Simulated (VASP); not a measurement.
SiO2 (quartz): the PBEsol gap over mesh and path against the volume, with shape and ions relaxed at each volume; PBEsol's own equilibrium is at 12.851 Å³/atom. VASP (PAW), 520 eV cut-off, 6×6×5 Γ-centred mesh, Gaussian smearing of 0.050 eV, potentials Si O.  Fit the value as a straight line in ln V.

```
V (Å³/atom)  PBEsol gap over mesh and path (eV)
-----------  ----------------------------------
11.695                                    5.956
12.08                                     5.864
12.466                                    5.781
12.851                                    5.706
13.237                                    5.639
13.622                                    5.550
```

Task: Fit the rows as the text says and predict the value at 11.309.

Result: The slope against ln V is -2.60 eV, the volume deformation potential of this gap. The line misses the rows by up to 0.010 and gives 6.039 at 11.309. The run gave 6.060, +0.021 from the line.

Left out are failed runs and those whose mesh is unfit for this quantity.

The compound is SiO2 in the quartz structure.
